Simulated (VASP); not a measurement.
Level of theory: r2SCAN meta-GGA, VASP's PBE PAW potentials (set 64) (plane waves; VASP).

The input files of a VASP run:

POSCAR:
```
EuS
1
   -0.0000000000     2.9258546701     2.9258546701
    2.9258546701     0.0000000000     2.9258546701
    2.9258546701     2.9258546701     0.0000000000
Eu S
1 1
Direct
  0.0000000000   0.0000000000   0.0000000000
  0.5000000000   0.5000000000   0.5000000000
```

File KPOINTS:
```
Automatic mesh
0
Gamma
7 7 7
0 0 0
```

**INCAR**
```
ALGO = Normal
EDIFF = 1E-6
EDIFFG = -0.01
ENCUT = 400
IBRION = 2
ISIF = 3
ISMEAR = 0
LASPH = .TRUE.
LCHARG = .FALSE.
LMAXMIX = 6
LMIXTAU = .TRUE.
LREAL = .FALSE.
LWAVE = .FALSE.
METAGGA = R2SCAN
NELM = 100
NSW = 60
PREC = Accurate
SIGMA = 0.05
SYSTEM = EuS
```

POTCAR, in this order: Eu_2 S (PBE.64 set). Program: vasp_std.

What VASP printed:

**OSZICAR**
```
       N       E                     dE             d eps       ncg     rms          rms(c)
DAV:   1     0.357684967244E+02    0.35768E+02   -0.51880E+03   448   0.951E+02
DAV:   2    -0.360516600098E+02   -0.71820E+02   -0.67590E+02   650   0.286E+02
DAV:   3    -0.420773821864E+02   -0.60257E+01   -0.59446E+01   706   0.650E+01
DAV:   4    -0.421768909620E+02   -0.99509E-01   -0.99267E-01   720   0.726E+00
DAV:   5    -0.421783485905E+02   -0.14576E-02   -0.14571E-02   708   0.874E-01    0.157E+01
DAV:   6    -0.405010296673E+02    0.16773E+01   -0.15353E+00   704   0.132E+01    0.985E+00
DAV:   7    -0.403344782876E+02    0.16655E+00   -0.33746E-01   665   0.551E+00    0.260E+00
DAV:   8    -0.406220667721E+02   -0.28759E+00   -0.39072E-01   681   0.721E+00    0.138E+00
DAV:   9    -0.403412630662E+02    0.28080E+00   -0.32969E-01   666   0.532E+00    0.133E+00
DAV:  10    -0.405093835142E+02   -0.16812E+00   -0.10552E-01   671   0.300E+00    0.234E-01
DAV:  11    -0.405112314642E+02   -0.18479E-02   -0.21893E-03   556   0.456E-01    0.184E-01
DAV:  12    -0.405093912187E+02    0.18402E-02   -0.18930E-03   694   0.487E-01    0.683E-02
DAV:  13    -0.405102990588E+02   -0.90784E-03   -0.89213E-04   535   0.340E-01    0.454E-02
DAV:  14    -0.405102559472E+02    0.43112E-04   -0.11275E-04   512   0.135E-01    0.253E-02
DAV:  15    -0.405102961171E+02   -0.40170E-04   -0.89910E-06   684   0.328E-02    0.159E-02
DAV:  16    -0.405102968509E+02   -0.73384E-06   -0.10638E-05   690   0.341E-02    0.316E-03
DAV:  17    -0.405103177547E+02   -0.20904E-04   -0.44384E-07   351   0.913E-03    0.188E-03
DAV:  18    -0.405103151849E+02    0.25698E-05   -0.39969E-08   316   0.315E-03    0.116E-03
DAV:  19    -0.405103200978E+02   -0.49129E-05   -0.75387E-08   319   0.356E-03    0.124E-03
DAV:  20    -0.405103234569E+02   -0.33591E-05   -0.35285E-08   307   0.391E-03    0.701E-04
DAV:  21    -0.405103216355E+02    0.18214E-05   -0.16131E-08   301   0.221E-03    0.183E-04
DAV:  22    -0.405103229768E+02   -0.13413E-05   -0.74228E-09   301   0.171E-03    0.125E-04
DAV:  23    -0.405103227379E+02    0.23891E-06   -0.28081E-09   292   0.126E-03
   1 F= -.40510323E+02 E0= -.40510323E+02  d E =-.405103E+02
```

**OUTCAR**
```
------------------------ aborting loop because EDIFF is reached ----------------------------------------
  FORCE on cell =-STRESS in cart. coord.  units (eV):
  Direction    XX          YY          ZZ          XY          YZ          ZX
  --------------------------------------------------------------------------------------
  Total       -0.0035585     -0.0035585     -0.0035585      0.0000000      0.0000000      0.0000000
  in kB       -0.1138115     -0.1138115     -0.1138115      0.0000000      0.0000000      0.0000000
  external PRESSURE =      -0.1138115 kB  Pullay stress =       0.0000000 kB
  volume of cell :       50.09
      direct lattice vectors                 reciprocal lattice vectors
     0.000000000  2.925854670  2.925854670    -0.170890238  0.170890238  0.170890238
     2.925854670  0.000000000  2.925854670     0.170890238 -0.170890238  0.170890238
     2.925854670  2.925854670  0.000000000     0.170890238  0.170890238 -0.170890238
 POSITION                                       TOTAL-FORCE (eV/Angst)
 -----------------------------------------------------------------------------------
      0.00000      0.00000      0.00000        -0.000000     -0.000000      0.000000
      2.92585      2.92585      2.92585         0.000000      0.000000     -0.000000
 -----------------------------------------------------------------------------------
    total drift:                                0.000000      0.000000      0.000000
  FREE ENERGIE OF THE ION-ELECTRON SYSTEM (eV)
  ---------------------------------------------------
  free  energy   TOTEN  =       -40.5103227379 eV

  energy  without entropy=      -40.5103227379  energy(sigma->0) =      -40.51032274

 reached required accuracy - stopping structural energy minimisation
```
(Selected blocks of OUTCAR.)

The 4f electrons are frozen in the core of the lanthanide potential, so 4f levels, which can set the real gap, and their magnetism are missing.

The compound is EuS in the rock salt structure. It was relaxed first, which changed the volume by -6 %. The start is the result of an earlier pass.
